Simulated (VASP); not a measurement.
# CdP2C (CuAu-ordered zincblende type (invented)) (P-4m2) in VASP: further runs

Runs on CdP2C (CuAu-ordered zincblende type (invented)). Level: PBE. Tasks: single point, relaxation of cell and atoms.

All numbers are computed with VASP 6.6.1; they aren't measurements. Logs are shortened: lines on timing, memory, paths and dates and some standing lists are left out, and cuts for length are marked.

## 1. The cell of the first run

It takes space group P-4m2 (No. 115, tetragonal). Conventional cell: a = 2.862 Å, b = 2.862 Å, c = 8.867 Å, α = 90.00°, β = 90.00°, γ = 90.00°. Cd (site symmetry -4m2) has 4 Cd at 2.86 Å and 4 P at 3.54 Å within 3.8 Å. C (site symmetry -4m2) has 4 P at 1.86 Å within 2.5 Å. P (site symmetry 2mm) has 2 C at 1.86 Å within 2.5 Å.

## 2. Single point, PBE

INCAR reads:

```
SYSTEM = CdP2C
PREC = Accurate ; ENCUT = 520
EDIFF = 1E-6 ; ISMEAR = 0
SIGMA = 0.1 ; LREAL = .FALSE.
LASPH = .TRUE. ; NELM = 80
ALGO = Normal ; ISIF = 2
LWAVE = .FALSE. ; LCHARG = .FALSE.
GGA = PE ; NBANDS = 21
```

KPOINTS reads:

```
Automatic mesh
0
G
  12 12 8
  0 0 0
```

POSCAR reads:

```
CdP2C
1.0
    2.8619521134      0.0000000000      0.0000000000
    0.0000000000      2.8619521134      0.0000000000
    0.0000000000      0.0000000000      8.8665816818
Cd C P
1 1 2
Direct
    0.0000000000      0.0000000000      0.0000000000
    0.5000000000      0.5000000000      0.5000000000
    0.0000000000      0.5000000000      0.3653232430
    0.5000000000      0.0000000000      0.6346767570
```

Potentials or basis: VASP PAW PBE potentials, release 64 (Cd, C, P).

The run is started by

```
$ cat potpaw_PBE.64/Cd/POTCAR potpaw_PBE.64/C/POTCAR potpaw_PBE.64/P/POTCAR > POTCAR
$ mpirun -np 1 vasp_std > vasp.out
```

OUTCAR:

```text
SYSTEM = CdP2C
   PREC = Accurate
   ENCUT = 520
   EDIFF = 1E-6
   ISMEAR = 0
   LREAL = .FALSE.
   LASPH = .TRUE.
   NELM = 80
   ISIF = 2
   GGA = PE

 ion  position               nearest neighbor table
   1  0.000  0.000  0.000-
   2  0.500  0.500  0.500-   3 1.86   4 1.86   4 1.86   3 1.86
   3  0.000  0.500  0.365-   2 1.86   2 1.86
   4  0.500  0.000  0.635-   2 1.86   2 1.86

  LATTYP: Found a simple tetragonal cell.
 ALAT       =     2.8619521134
 C/A-ratio  =     3.0980887627

  Lattice vectors:

 A1 = (   2.8619521134,   0.0000000000,   0.0000000000)
 A2 = (   0.0000000000,   2.8619521134,   0.0000000000)
 A3 = (   0.0000000000,   0.0000000000,   8.8665816818)

Analysis of symmetry for initial positions (statically):
=====================================================================
 Subroutine PRICEL returns:
 Original cell was already a primitive cell.

 Routine SETGRP: Setting up the symmetry group for a
 simple tetragonal supercell.

 Subroutine GETGRP returns: Found  8 space group operations
 (whereof  8 operations were pure point group operations)
 out of a pool of 16 trial point group operations.

The static configuration has the point symmetry D_2d.

Analysis of symmetry for dynamics (positions and initial velocities):
=====================================================================
 Subroutine PRICEL returns:
 Original cell was already a primitive cell.

 Routine SETGRP: Setting up the symmetry group for a
 simple tetragonal supercell.

 Subroutine GETGRP returns: Found  8 space group operations
 (whereof  8 operations were pure point group operations)
 out of a pool of 16 trial point group operations.

The dynamic configuration has the point symmetry D_2d.

 Subroutine INISYM returns: Found  8 space group operations
 (whereof  8 operations are pure point group operations),
 and found     1 'primitive' translations

----------------------------------------------------------------------------------------

                                     Primitive cell

  volume of cell :      72.6241

  direct lattice vectors                    reciprocal lattice vectors
     2.861952113  0.000000000  0.000000000     0.349411856  0.000000000  0.000000000
     0.000000000  2.861952113  0.000000000     0.000000000  0.349411856  0.000000000
     0.000000000  0.000000000  8.866581682     0.000000000  0.000000000  0.112783036

  length of vectors
     2.861952113  2.861952113  8.866581682     0.349411856  0.349411856  0.112783036

  position of ions in fractional coordinates (direct lattice)
     0.000000000  0.000000000  0.000000000
     0.500000000  0.500000000  0.500000000
     0.000000000  0.500000000  0.365323243
     0.500000000  0.000000000  0.634676757

  ion indices of the primitive-cell ions
   primitive index   ion index
                 1           1
                 2           2
                 3           3
                 4           4

----------------------------------------------------------------------------------------

 KPOINTS: Automatic mesh

Automatic generation of k-mesh.
 Grid dimensions read from file:
 generate k-points for:   12   12    8

 Generating k-lattice:

  Cartesian coordinates                     Fractional coordinates (reciprocal lattice)
     0.029117655  0.000000000  0.000000000     0.083333333  0.000000000  0.000000000
     0.000000000  0.029117655  0.000000000     0.000000000  0.083333333  0.000000000
     0.000000000  0.000000000  0.014097879     0.000000000  0.000000000  0.125000000

  Length of vectors
     0.029117655  0.029117655  0.014097879

  Shift w.r.t. Gamma in fractional coordinates (k-lattice)
     0.000000000  0.000000000  0.000000000

 Subroutine IBZKPT returns following result:
 ===========================================

 Found    140 irreducible k-points:

 Following reciprocal coordinates:
            Coordinates               Weight
  0.000000  0.000000  0.000000      1.000000
  0.083333  0.000000  0.000000      4.000000
  0.166667  0.000000  0.000000      4.000000
  0.250000  0.000000  0.000000      4.000000
  0.333333  0.000000  0.000000      4.000000
  0.416667  0.000000  0.000000      4.000000
[... 16 lines left out ...]
  0.333333  0.333333  0.000000      4.000000
  0.416667  0.333333  0.000000      8.000000
 [... further k-points ...]
   k-points           NKPTS =    140   k-points in BZ     NKDIM =    140   number of bands    NBANDS=     21
   number of dos      NEDOS =    301   number of ions     NIONS =      4
   total plane-waves  NPLWV =  40320
   dimension x,y,z NGX =    24 NGY =   24 NGZ =   70
   dimension x,y,z NGXF=    48 NGYF=   48 NGZF=  140
   ions per type =               1   1   2
   NGX,Y,Z   is equivalent  to a cutoff of  13.94, 13.94, 13.12 a.u.
   NGXF,Y,Z  is equivalent  to a cutoff of  27.88, 27.88, 26.25 a.u.
 SYSTEM =  CdP2C
   PREC   = accura    normal or accurate (medium, high low for compatibility)
   ISTART =      0    job   : 0-new  1-cont  2-samecut
   ICHARG =      2    charge: 1-file 2-atom 10-const
   ISPIN  =      1    spin polarized calculation?
   LNONCOLLINEAR =      F non collinear calculations
   LSORBIT =      F    spin-orbit coupling
   LASPH  =      T    aspherical Exc in radial PAW
   ENCUT  =  520.0 eV  38.22 Ry    6.18 a.u.   5.32  5.32 16.49*2*pi/ulx,y,z
   NELM   =     80;   NELMIN=  2; NELMDL= -5     # of ELM steps
   EDIFF  = 0.1E-05   stopping-criterion for ELM
   LREAL  =      F    real-space projection
   EDIFFG = 0.1E-04   stopping-criterion for IOM
   NSW    =      0    number of steps for IOM
   IBRION =     -1    ionic relax: 0-MD 1-quasi-New 2-CG
   NFREE  =      0    steps in history (QN), initial steepest desc. (CG)
   ISIF   =      2    stress and relaxation
   ISYM   =      2    0-nonsym 1-usesym 2-fastsym
   POTIM  = 0.5000    time-step for ionic-motion
   TEBEG  =    0.0;   TEEND  =   0.0 temperature during run
   PSTRESS=    0.0 pullay stress
   NELECT =      26.0000    total number of electrons
   NUPDOWN=      -1.0000    fix difference up-down
   EMIN   =  10.00;   EMAX   =-10.00  energy-range for DOS
   EFERMI =   0.00;   METHOD = LEGACY
   ISMEAR =     0;   SIGMA  =   0.10  broadening in eV -4-tet -1-fermi 0-gaus
   EFERMI_NEDOS =   21; number of points for ismear=-14 and -15
   IALGO  =     38    algorithm
   IMIX   =      4    mixing-type and parameters
     AMIX     =   0.40;   BMIX     =  1.00
     AMIX_MAG =   1.60;   BMIX_MAG =  1.00
  volume/ion in A,a.u.               =      18.16       122.52
  Fermi-wavevector in a.u.,A,eV,Ry     =   1.162445  2.196702 18.385249  1.351278
  Thomas-Fermi vector in A             =   2.299006
   LORBIT       =      0    0 simple, 1 ext, 2 COOP (PROOUT), +10 PAW based schemes
   GGA     = PE    functional components
   LHFCALC =     F    Hartree Fock is set to
   AEXX    =    0.0000 exact exchange contribution
   IVDW    =     0    specifies the selected vdW correction
   LEPSILON=     F    determine dielectric tensor
   LRPA    =     F    only Hartree local field effects (RPA)
 non-spin polarized calculation
 Gauss-broadening in eV      SIGMA  =   0.10
  energy-cutoff  :      520.00
  volume of cell :       72.62
 maximum number of plane-waves:      1977
 NGX is ok and might be reduce to    24
   NGX = 11   NGY = 11   NGZ = 33

 number of electron      25.9999994 magnetization

 Free energy of the ion-electron system (eV)
  ---------------------------------------------------
  ext. energy  EPLUGINS =         0.00000000
  ---------------------------------------------------
  free energy    TOTEN  =       -19.31595206 eV

  energy without entropy =      -19.30691294  energy(sigma->0) =      -19.31143250

 E-fermi :   4.6319     XC(G=0):  -9.9682

 val. band max:        4.6288552923   @ k =   0.2500   0.2500   0.1250
 cond. band min:       4.6486492645   @ k =   0.3333   0.2500   0.1250
 fundamental gap:      0.0197939722
 Fermi energy:         4.6319069800

 k-point     1 :       0.0000    0.0000    0.0000
  band No.  band energies     occupation
      1     -12.9201      2.00000
      2      -8.1864      2.00000
      3      -4.9392      2.00000
      4      -4.5343      2.00000
      5      -3.5292      2.00000
      6      -3.5292      2.00000
[... 13 lines left out ...]
     20      11.5327      0.00000
     21      12.5456      0.00000

 k-point     2 :       0.0833    0.0000    0.0000
  band No.  band energies     occupation
      1     -12.8222      2.00000
      2      -8.0971      2.00000
      3      -4.8901      2.00000
      4      -4.4791      2.00000
      5      -3.5860      2.00000
      6      -3.5249      2.00000
[... 13 lines left out ...]
     20      12.1055      0.00000
     21      12.6907      0.00000

 k-point     3 :       0.1667    0.0000    0.0000
  band No.  band energies     occupation
      1     -12.5328      2.00000
      2      -7.8418      2.00000
      3      -4.7925      2.00000
      4      -4.2986      2.00000
      5      -3.7352      2.00000
      6      -3.5133      2.00000
[... 13 lines left out ...]
     20      12.8706      0.00000
     21      13.1867      0.00000
[... 457 lines left out ...]
 k-point    23 :       0.3333    0.3333    0.0000
  band No.  band energies     occupation
      1     -10.0194      2.00000
      2      -6.0410      2.00000
      3      -4.2890      2.00000
      4      -4.2339      2.00000
      5      -4.0267      2.00000
      6      -3.9664      2.00000
[... 13 lines left out ...]
     20      11.3991      0.00000
     21      11.5743      0.00000

 k-point    24 :       0.4167    0.3333    0.0000
  band No.  band energies     occupation
      1      -9.3938      2.00000
      2      -6.0270      2.00000
      3      -4.6010      2.00000
      4      -4.4200      2.00000
      5      -4.1041      2.00000
      6      -3.9754      2.00000
[... 13 lines left out ...]
     20      10.6914      0.00000
     21      11.5384      0.00000

 [... further k-points ...]

------------------------ aborting loop because EDIFF is reached ----------------------------------------

  FORCE on cell =-STRESS in cart. coord.  units (eV):
  Direction    XX          YY          ZZ          XY          YZ          ZX
  --------------------------------------------------------------------------------------
  -------------------------------------------------------------------------------------
  Total       -0.0215012     -0.0215012     -0.1263063      0.0000000      0.0000000     -0.0000000
  in kB       -0.4743427     -0.4743427     -2.7864711      0.0000000      0.0000000     -0.0000000
  external PRESSURE =      -1.2450522 kB  Pullay stress =       0.0000000 kB

 VOLUME and BASIS-vectors are now :
 -----------------------------------------------------------------------------
  energy-cutoff  :      520.00
  volume of cell :       72.62
      direct lattice vectors                 reciprocal lattice vectors
     2.861952113  0.000000000  0.000000000     0.349411856  0.000000000  0.000000000
     0.000000000  2.861952113  0.000000000     0.000000000  0.349411856  0.000000000
     0.000000000  0.000000000  8.866581682     0.000000000  0.000000000  0.112783036

 POSITION                                       TOTAL-FORCE (eV/Angst)
 -----------------------------------------------------------------------------------
      0.00000      0.00000      0.00000         0.000000      0.000000      0.000000
      1.43098      1.43098      4.43329         0.000000      0.000000      0.000000
      0.00000      1.43098      3.23917         0.000000     -0.000000      0.066903
      1.43098      0.00000      5.62741         0.000000     -0.000000     -0.066903
 -----------------------------------------------------------------------------------
    total drift:                                0.000000      0.000000      0.000000

  FREE ENERGIE OF THE ION-ELECTRON SYSTEM (eV)
  ---------------------------------------------------
  free  energy   TOTEN  =       -19.3159520591 eV

  energy  without entropy=      -19.3069129376  energy(sigma->0) =      -19.31143250
```

Run time: 96 s. Hardware: 1 thread of Intel Xeon 6975P-C (Granite Rapids), shared host; peak memory 0.34 GiB.

Results:

```yaml
Free_energy: -19.3160 eV
Pressure: -0.1 GPa
Largest_force: 0.067 eV/Å
Band_gap_on_the_k_mesh: zero (bands 13 and 14 overlap by 2.36 eV)
```

Forces in eV/Å, atoms in the order of the input:
```
Cd   0.000  0.000  0.000
C    0.000  0.000  0.000
P    0.000  0.000  0.067
P    0.000  0.000 -0.067
```

## 3. Relaxation of cell and atoms, PBE

This run uses another cell than the first one, of 16.57 Å³/atom.

INCAR reads:

```
PREC = Accurate
ENCUT = 600
EDIFF = 1E-6
ISMEAR = 0
SIGMA = 0.1
LREAL = F
LASPH = T
NELM = 80
ALGO = Normal
ISIF = 3
LWAVE = F
LCHARG = F
GGA = PE
IBRION = 2
NSW = 100
EDIFFG = -0.005
```

KPOINTS reads:

```
Automatic mesh
0
Gamma
  12 12 8
```

POSCAR reads:

```
CdP2C
1.0
    3.3002256044      0.0000000000      0.0000000000
    0.0000000000      3.3002256044      0.0000000000
    0.0000000000      0.0000000000      6.0838150143
Cd C P
1 1 2
Direct
    0.0000000000      0.0000000000      0.0000000000
    0.5000000000      0.5000000000      0.5000000000
    0.0000000000      0.5000000000      0.3295941576
    0.5000000000      0.0000000000      0.6704058424
```

Potentials or basis: VASP PAW PBE potentials, release 64 (Cd, C, P).

The run is started by

```
$ cat potpaw_PBE.64/Cd/POTCAR potpaw_PBE.64/C/POTCAR potpaw_PBE.64/P/POTCAR > POTCAR
$ mpirun -np 1 vasp_std > vasp.out
```

Wall time 27 min (1 thread of Intel Xeon 6975P-C (Granite Rapids), shared host); peak memory 0.38 GiB.

Results (log left out):

| Property | Result |
| --- | --- |
| Free energy | -19.2777 eV |
| Relaxed volume | 17.69 Å³/atom |
| Relaxed cell | a = 2.862 Å, b = 2.862 Å, c = 8.638 Å, α = 90.00°, β = 90.00°, γ = 90.00° |
| Space group after relaxing (to 0.1 Å) | P-4m2 (No. 115) |
| Pressure after relaxing | 0.0 GPa |
| Band gap on the k mesh | zero (bands 13 and 14 overlap by 2.34 eV) |

Final structure:
```cif
data_structure
_symmetry_space_group_name_H-M 'P 1'
_symmetry_Int_Tables_number 1
_cell_length_a 2.8617
_cell_length_b 2.8617
_cell_length_c 8.6384
_cell_angle_alpha 90.000
_cell_angle_beta 90.000
_cell_angle_gamma 90.000
_cell_volume 70.74
loop_
_atom_site_label
_atom_site_type_symbol
_atom_site_fract_x
_atom_site_fract_y
_atom_site_fract_z
_atom_site_occupancy
Cd1 Cd 0.00000 0.00000 0.00000 1
C1 C 0.50000 0.50000 0.50000 1
P1 P 0.00000 0.50000 0.36225 1
P2 P 0.50000 0.00000 0.63775 1
```

Levels at points of the mesh, in eV from the Fermi level:
```tsv
k point	band 10	band 11	band 12	band 13	band 14	band 15	band 16	band 17
(0.00, 0.00, 0.00)	-4.01	-4.01	-3.67	1.78	2.17	2.83	2.83	3.29
(0.50, 0.00, 0.00)	-3.67	-2.98	-2.97	-0.34	0.15	1.84	3.10	3.62
(0.50, 0.50, 0.00)	-4.69	-3.13	-3.13	-2.45	1.70	2.41	2.41	3.86
(0.00, 0.00, 0.50)	-4.01	-4.01	-1.89	0.72	2.56	2.82	2.82	2.95
(0.50, 0.00, 0.50)	-3.46	-2.98	-2.80	-0.97	-0.56	2.64	3.62	4.53
(0.50, 0.50, 0.50)	-4.72	-3.15	-3.15	-2.42	1.71	3.05	3.05	3.57
```

Caveat: a cell axis changed by over 15 % at a fixed basis, so the end point is rough.
